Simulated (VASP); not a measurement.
A convergence study with VASP on NiSi2 (fluorite): a few settings are varied, all else stays as given below, so the limit is that of these other settings. The cell's lengths are 1 % over those of the tabulated start and one atom is moved, so it is off equilibrium.

```
CELL_PARAMETERS angstrom
      0.00000     2.73205     2.73205
      2.73205     0.00000     2.73205
      2.73205     2.73205     0.00000
ATOMIC_POSITIONS crystal
  Si 0.25000 0.25000 0.25000
  Si 0.75000 0.75000 0.75000
  Ni 0.98891 0.01109 0.01109
```

These are PBE GGA, VASP's PBE PAW potentials (set 64) (plane waves; VASP) values and carry that method's errors. The last row used: ADDGRID = .TRUE., 500 eV cut-off, 11×11×11 Γ-centred mesh, first-order Methfessel-Paxton smearing of 0.10 eV, potentials Si Ni.

```json
[
 {"setting": "ADDGRID = unset, ENCUT = 200, PREC = Low", "E (eV/atom)": "-5.6001", "pressure (GPa)": "-33.13", "largest force (eV/Å)": "0.481", "plane waves": "271"},
 {"setting": "ADDGRID = unset, ENCUT = 200, PREC = Normal", "E (eV/atom)": "-5.5999", "pressure (GPa)": "-33.15", "largest force (eV/Å)": "0.466", "plane waves": "271"},
 {"setting": "ADDGRID = .TRUE., ENCUT = 200, PREC = Normal", "E (eV/atom)": "-5.5999", "pressure (GPa)": "…", "largest force (eV/Å)": "…", "plane waves": "271"},
 {"setting": "ADDGRID = unset, ENCUT = 200, PREC = Accurate", "E (eV/atom)": "…", "pressure (GPa)": "-33.27", "largest force (eV/Å)": "…", "plane waves": "271"},
 {"setting": "ADDGRID = .TRUE., ENCUT = 200, PREC = Accurate", "E (eV/atom)": "-5.5988", "pressure (GPa)": "-33.27", "largest force (eV/Å)": "0.471", "plane waves": "271"},
 {"setting": "ADDGRID = unset, ENCUT = 300, PREC = Low", "E (eV/atom)": "-5.7820", "pressure (GPa)": "-1.65", "largest force (eV/Å)": "0.547", "plane waves": "531"},
 {"setting": "ADDGRID = unset, ENCUT = 300, PREC = Normal", "E (eV/atom)": "-5.7818", "pressure (GPa)": "-1.66", "largest force (eV/Å)": "0.533", "plane waves": "531"},
 {"setting": "ADDGRID = .TRUE., ENCUT = 300, PREC = Normal", "E (eV/atom)": "-5.7818", "pressure (GPa)": "-1.68", "largest force (eV/Å)": "0.536", "plane waves": "531"},
 {"setting": "ADDGRID = unset, ENCUT = 300, PREC = Accurate", "E (eV/atom)": "-5.7821", "pressure (GPa)": "-1.66", "largest force (eV/Å)": "0.535", "plane waves": "531"},
 {"setting": "ADDGRID = .TRUE., ENCUT = 300, PREC = Accurate", "E (eV/atom)": "-5.7821", "pressure (GPa)": "-1.66", "largest force (eV/Å)": "0.535", "plane waves": "531"},
 {"setting": "ADDGRID = unset, ENCUT = 400, PREC = Low", "E (eV/atom)": "-5.7836", "pressure (GPa)": "-1.57", "largest force (eV/Å)": "0.549", "plane waves": "751"},
 {"setting": "ADDGRID = unset, ENCUT = 400, PREC = Normal", "E (eV/atom)": "-5.7834", "pressure (GPa)": "-1.59", "largest force (eV/Å)": "0.537", "plane waves": "751"},
 {"setting": "ADDGRID = .TRUE., ENCUT = 400, PREC = Normal", "E (eV/atom)": "-5.7834", "pressure (GPa)": "-1.59", "largest force (eV/Å)": "0.537", "plane waves": "751"},
 {"setting": "ADDGRID = unset, ENCUT = 400, PREC = Accurate", "E (eV/atom)": "-5.7834", "pressure (GPa)": "-1.59", "largest force (eV/Å)": "0.537", "plane waves": "751"},
 {"setting": "ADDGRID = .TRUE., ENCUT = 400, PREC = Accurate", "E (eV/atom)": "-5.7834", "pressure (GPa)": "-1.59", "largest force (eV/Å)": "0.537", "plane waves": "751"},
 {"setting": "ADDGRID = unset, ENCUT = 500, PREC = Low", "E (eV/atom)": "-5.7831", "pressure (GPa)": "-1.42", "largest force (eV/Å)": "0.548", "plane waves": "1044"},
 {"setting": "ADDGRID = unset, ENCUT = 500, PREC = Normal", "E (eV/atom)": "-5.7830", "pressure (GPa)": "-1.44", "largest force (eV/Å)": "0.537", "plane waves": "1044"},
 {"setting": "ADDGRID = .TRUE., ENCUT = 500, PREC = Normal", "E (eV/atom)": "-5.7830", "pressure (GPa)": "-1.44", "largest force (eV/Å)": "0.536", "plane waves": "1044"},
 {"setting": "ADDGRID = unset, ENCUT = 500, PREC = Accurate", "E (eV/atom)": "-5.7829", "pressure (GPa)": "-1.44", "largest force (eV/Å)": "0.536", "plane waves": "1044"},
 {"setting": "ADDGRID = .TRUE., ENCUT = 500, PREC = Accurate", "E (eV/atom)": "-5.7829", "pressure (GPa)": "-1.44", "largest force (eV/Å)": "0.536", "plane waves": "1044"}
]
```

Question: Some entries are withheld; supply them.

Answer: 
- ADDGRID = unset, ENCUT = 200, PREC = Accurate, E (eV/atom): -5.5987
- ADDGRID = unset, ENCUT = 200, PREC = Accurate, largest force (eV/Å): 0.473
- ADDGRID = .TRUE., ENCUT = 200, PREC = Normal, pressure (GPa): -33.14
- ADDGRID = .TRUE., ENCUT = 200, PREC = Normal, largest force (eV/Å): 0.472

Left out are rungs that failed or repeat a setting and relaxations that didn't move; long series are thinned to 24 rows.

The compound is NiSi2 in the fluorite structure. The cell was not relaxed at this level, it is distorted from the ideal structure. The run is not spin-polarised, so no magnetic state was tried.
